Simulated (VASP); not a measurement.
Consider the following.

```
CELL_PARAMETERS angstrom
      1.66196    -2.87860     0.00000
      1.66196     2.87860     0.00000
      0.00000     0.00000    14.75742
ATOMIC_POSITIONS crystal
  W  0.33333 0.66667 0.25000
  W  0.66667 0.33333 0.75000
  Se 0.33333 0.66667 0.86379
  Se 0.66667 0.33333 0.36379
  Se 0.66667 0.33333 0.13621
  Se 0.33333 0.66667 0.63621
```

These are PBE GGA, VASP's PBE PAW potentials (set 64) (plane waves; VASP) values and carry that method's errors. Settings: 480 eV cut-off, 12×12×4 Γ-centred mesh, Gaussian smearing of 0.050 eV, potentials W_sv Se.

Without a dispersion term in the relaxation, distances and binding between the weakly bound layers, chains or molecules are unreliable, and so is what depends on them. Unless said otherwise, spin-orbit coupling is left out, though it shifts the bands of the heavy elements here.

Each row applies one change to this cell, which was relaxed at other settings and keeps the small stress of the first row; at a fixed cut-off the stress holds a Pulay part, so it need not integrate to ΔE exactly. Stress is in GPa, positive when the cell is compressed; gaps are those on the k-mesh, and 0.00 means metallic.

| change | ΔE (meV/atom) | σxx | σyy | σzz | largest shear component, with its sign (GPa) | largest force (eV/Å) | gap (eV) |
|---|---|---|---|---|---|---|---|
| none | 0.0 | -0.05 | -0.05 | 0.09 | 0.00 | 0.004 | 1.42 |
| isotropic strain of -0.5 % with the ions relaxed | 0.8 | 0.92 | 0.92 | 0.09 | 0.00 | 0.001 | 1.38 |
| isotropic strain of +1.0 % with the ions relaxed | 2.8 | -1.90 | -1.90 | 0.00 | 0.00 | 0.001 | 1.36 |
| isotropic strain of -1.0 % with the ions relaxed | 3.0 | 1.97 | 1.97 | 0.13 | 0.00 | 0.001 | 1.34 |
| isotropic strain of +1.5 % with the ions relaxed | 6.2 | -2.75 | -2.75 | -0.02 | 0.00 | 0.001 | 1.26 |
| isotropic strain of -1.5 % with the ions relaxed | [?] | [?] | [?] | [?] | [?] | [?] | [?] |
| isotropic strain of +2.0 % with the ions relaxed | 10.9 | -3.56 | -3.56 | -0.05 | 0.00 | 0.002 | 1.17 |
| isotropic strain of -2.0 % with the ions relaxed | 12.2 | 4.23 | 4.23 | 0.24 | 0.00 | 0.001 | 1.25 |
| isotropic strain of +2.5 % with the ions relaxed | 16.9 | -4.32 | -4.32 | -0.06 | 0.00 | 0.002 | 1.08 |
| isotropic strain of -2.5 % with the ions relaxed | [?] | [?] | [?] | [?] | [?] | [?] | [?] |
| isotropic strain of +3.0 % with the ions relaxed | 24.2 | -5.05 | -5.05 | -0.07 | 0.00 | 0.002 | 1.00 |
| isotropic strain of -3.0 % with the ions relaxed | 28.1 | 6.76 | 6.76 | 0.39 | 0.00 | 0.001 | 1.16 |

Question: Some entries are withheld; supply them.

Answer: 
- isotropic strain of -2.5 % with the ions relaxed, ΔE (meV/atom): 19.3
- isotropic strain of -2.5 % with the ions relaxed, σxx: 5.46
- isotropic strain of -2.5 % with the ions relaxed, σyy: 5.46
- isotropic strain of -2.5 % with the ions relaxed, σzz: 0.31
- isotropic strain of -2.5 % with the ions relaxed, largest shear component, with its sign (GPa): 0.00
- isotropic strain of -2.5 % with the ions relaxed, largest force (eV/Å): 0.001
- isotropic strain of -2.5 % with the ions relaxed, gap (eV): 1.21
- isotropic strain of -1.5 % with the ions relaxed, ΔE (meV/atom): 6.8
- isotropic strain of -1.5 % with the ions relaxed, σxx: 3.07
- isotropic strain of -1.5 % with the ions relaxed, σyy: 3.07
- isotropic strain of -1.5 % with the ions relaxed, σzz: 0.17
- isotropic strain of -1.5 % with the ions relaxed, largest shear component, with its sign (GPa): 0.00
- isotropic strain of -1.5 % with the ions relaxed, largest force (eV/Å): 0.001
- isotropic strain of -1.5 % with the ions relaxed, gap (eV): 1.29

Failed runs are left out, and for metals the shear rows, which the mesh's noise covers.

The compound is WSe2 in the 2H layered structure.
